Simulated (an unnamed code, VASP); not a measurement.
B2Se: VASP beside the unnamed code

```
B Se
1.0
     2.15467   -4.59546    0.00000
     2.15467    4.59546    0.00000
     0.00000    0.00000    3.06248
B Se
4 2
Direct
  0.10192 0.32163 0.50000
  0.89808 0.67837 0.50000
  0.32163 0.10192 0.50000
  0.67837 0.89808 0.50000
  0.00000 0.50000 0.00000
  0.50000 0.00000 0.00000
```

Alike in both runs: task relaxation of cell and atoms; functional PBE; k mesh 4 × 4 × 6; occupations gaussian, width 0.1 eV; no spin polarisation.

```csv
,VASP,unnamed code
version,VASP 6.6.1,unnamed code
potentials or method,"VASP PAW PBE potentials, release 64 (B, Se)","scalar-relativistic, plane waves, PAW"
plane-wave cutoff (eV),600,420
valence electrons in the cell,24,44
```

|  | VASP | unnamed code | unnamed code less VASP |
| --- | --- | --- | --- |
| gap on the k mesh at the Fermi level, each at its own relaxed structure (eV) | none | none | - |
| relaxed volume (Å³/atom) | 15.05 | 15.11 | +0.066 |
| relaxed cell length with the largest relative difference (Å) | 5.322 | 5.334 | +0.0125 |
| energy change over the relaxation (meV/atom) | -1181 | -1186 | -5.9 |

A gap of «none» marks a metal or a gap that the smearing closes. The two sets of potentials don't hold the same shells in valence.

Caveats: the k mesh is coarse (spacing up to 0.40 Å⁻¹), so the values aren't converged; the volume moved by over 15 % (VASP).

Cost of the runs:

- unnamed code: 98 s of wall time on 1 thread of an Arm Neoverse V2, started by `dft run input.yaml --threads 1 --pin off --max-ram 2560MiB --backend cpu --events-out ev --progress --plain --runs-dir out`.

Each time is that of a single run on a host shared with other jobs, which can slow it. The unnamed code's time covers its whole relaxation, of 25 steps. The unnamed code was a development build.
